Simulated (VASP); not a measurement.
All values below come from LDA (Ceperley-Alder, Perdew-Zunger), VASP's LDA PAW potentials (set 64) (plane waves; VASP).

VASP ran on this input.

KPOINTS:
```
Automatic mesh
0
Gamma
6 5 10
0 0 0
```

### INCAR
```
SYSTEM = P2Ru
PREC = Accurate
ENCUT = 400
EDIFF = 1E-8
NELM = 100
ALGO = Normal
LREAL = .FALSE.
LASPH = .TRUE.
ISMEAR = 0
SIGMA = 0.01
LMAXMIX = 4
LWAVE = .FALSE.
LCHARG = .FALSE.
IBRION = 8
NSW = 1
LEPSILON = .TRUE.
```

**POSCAR**
```
P2Ru
1
    5.0776350800    -0.0000000000     0.0000000000
   -0.0000000000     5.8406083525     0.0000000000
    0.0000000000     0.0000000000     2.8493526713
P Ru
4 2
Direct
  0.3374456399   0.8719365577   0.5000000000
  0.6625543601   0.1280634423   0.5000000000
  0.8374456399   0.6280634423   1.0000000000
  0.1625543601   0.3719365577   0.0000000000
  0.5000000000   0.5000000000   0.5000000000
  0.0000000000   0.0000000000   0.0000000000
```

POTCAR, in this order: P Ru_pv (LDA.64 set). Program: vasp_std.

**Question.** What will the output report for the number of irreducible k-points (NKPTS), number of bands (NBANDS), largest plane-wave count, number of space-group operations, FFT grid (NGX, NGY, NGZ)?

**Answer.** 
The number of irreducible k-points (NKPTS) is 72. The number of bands (NBANDS) is 28 and the largest plane-wave count is 1575. The number of space-group operations is 8. The FFT grid (NGX, NGY, NGZ) is 36 × 40 × 20.

The structure comes from a computed database's P2Ru entry (Pnnm); how it stands against other phases isn't given here. It was relaxed first.
